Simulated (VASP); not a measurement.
These are LDA (Ceperley-Alder, Perdew-Zunger), VASP's LDA PAW potentials (set 64) (plane waves; VASP 6.6.1) values and carry that method's errors.

VASP input:

INCAR:
```
SYSTEM = CsSnBr3
PREC = Accurate
ENCUT = 400
EDIFF = 1E-6
NELM = 100
ALGO = Normal
LREAL = .FALSE.
LASPH = .TRUE.
ISMEAR = 0
SIGMA = 0.05
LMAXMIX = 4
LWAVE = .FALSE.
LCHARG = .FALSE.
IBRION = 2
ISIF = 3
NSW = 60
EDIFFG = -0.02
```

File KPOINTS:
```
kpoints
0
gamma
4 4 4
```

File POSCAR:
```
CsSnBr3
1
    5.6386917897    -0.0000000000     0.0000000000
   -0.0000000000     5.6386917897     0.0000000000
   -0.0000000000    -0.0000000000     5.6386917897
Cs Sn Br
1 1 3
Direct
  0.0000000000   0.0000000000   0.0000000000
  0.5000000000   0.5000000000   0.5000000000
  0.5000000000   0.0000000000   0.5000000000
  0.0000000000   0.5000000000   0.5000000000
  0.5000000000   0.5000000000   0.0000000000
```

POTCAR, in this order: Cs_sv Sn_d Br (LDA.64 set). Program: vasp_std.

The run wrote:

OSZICAR:
```
       N       E                     dE             d eps       ncg     rms          rms(c)
DAV:   1     0.364038947569E+03    0.36404E+03   -0.16961E+04   520   0.140E+03
DAV:   2     0.277008629129E+02   -0.33634E+03   -0.33030E+03   630   0.322E+02
DAV:   3    -0.165992034315E+02   -0.44300E+02   -0.43359E+02   632   0.130E+02
DAV:   4    -0.181296746274E+02   -0.15305E+01   -0.15269E+01   644   0.288E+01
DAV:   5    -0.181659730226E+02   -0.36298E-01   -0.35624E-01   654   0.418E+00    0.623E+00
DAV:   6    -0.178355580955E+02    0.33041E+00   -0.68773E-01   732   0.466E+00    0.381E+00
DAV:   7    -0.177973323402E+02    0.38226E-01   -0.29886E-01   730   0.258E+00    0.945E-01
DAV:   8    -0.177944995700E+02    0.28328E-02   -0.35804E-02   676   0.135E+00    0.193E-01
DAV:   9    -0.177942813560E+02    0.21821E-03   -0.25464E-03   708   0.352E-01    0.690E-02
DAV:  10    -0.177942870306E+02   -0.56746E-05   -0.18819E-04   694   0.761E-02    0.311E-02
DAV:  11    -0.177942891257E+02   -0.20950E-05   -0.41401E-05   718   0.388E-02    0.960E-03
DAV:  12    -0.177942888264E+02    0.29925E-06   -0.38458E-06   558   0.119E-02
   1 F= -.17794289E+02 E0= -.17793686E+02  d E =-.177943E+02
       N       E                     dE             d eps       ncg     rms          rms(c)
DAV:   1    -0.178954297295E+02   -0.10114E+00   -0.20711E+00   694   0.138E+01    0.165E+00
DAV:   2    -0.178167556357E+02    0.78674E-01   -0.15229E-01   680   0.343E+00    0.653E-01
DAV:   3    -0.178009567112E+02    0.15799E-01   -0.51819E-02   696   0.233E+00    0.223E-01
DAV:   4    -0.178003259822E+02    0.63073E-03   -0.13042E-03   714   0.280E-01    0.166E-01
DAV:   5    -0.177999976683E+02    0.32831E-03   -0.35428E-04   704   0.149E-01    0.387E-02
DAV:   6    -0.177999881662E+02    0.95021E-05   -0.41804E-05   586   0.605E-02    0.545E-03
DAV:   7    -0.177999879618E+02    0.20441E-06   -0.13868E-06   488   0.902E-03
   2 F= -.17799988E+02 E0= -.17799379E+02  d E =-.569914E-02
```

### OUTCAR
```
------------------------ aborting loop because EDIFF is reached ----------------------------------------
  FORCE on cell =-STRESS in cart. coord.  units (eV):
  Direction    XX          YY          ZZ          XY          YZ          ZX
  --------------------------------------------------------------------------------------
  Total        0.0686915      0.0686915      0.0686915      0.0000000      0.0000000     -0.0000000
  in kB        0.6034187      0.6034187      0.6034187      0.0000000      0.0000000     -0.0000000
  external PRESSURE =       0.6034187 kB  Pullay stress =       0.0000000 kB
  volume of cell :      182.39
      direct lattice vectors                 reciprocal lattice vectors
     5.671069510  0.000000000 -0.000000000     0.176333582  0.000000000  0.000000000
    -0.000000000  5.671069510  0.000000000    -0.000000000  0.176333582  0.000000000
    -0.000000000 -0.000000000  5.671069510     0.000000000 -0.000000000  0.176333582
  FREE ENERGIE OF THE ION-ELECTRON SYSTEM (eV)
  ---------------------------------------------------
  free  energy   TOTEN  =       -17.7999879618 eV

  energy  without entropy=      -17.7987698579  energy(sigma->0) =      -17.79937891

 reached required accuracy - stopping structural energy minimisation
```
(Selected blocks of OUTCAR.)

### CONTCAR
```
CsSnBr3
   1.00000000000000
     5.6710695098636910    0.0000000000000000   -0.0000000000000000
    -0.0000000000000000    5.6710695098636910    0.0000000000000000
    -0.0000000000000000   -0.0000000000000000    5.6710695098636910
  Cs              Sn              Br
     1     1     3
Direct
     0.0000000000000000    0.0000000000000000    0.0000000000000000
     0.5000000000000000    0.5000000000000000    0.5000000000000000
     0.5000000000000000    0.0000000000000000    0.5000000000000000
     0.0000000000000000    0.5000000000000000    0.5000000000000000
     0.5000000000000000    0.5000000000000000    0.0000000000000000
```

The structure comes from a computed database's CsSnBr3 entry (Pm-3m); how it stands against other phases isn't given here. This run relaxes it. Symmetry was kept, so distortions that lower it aren't found. The start is the result of an earlier pass.
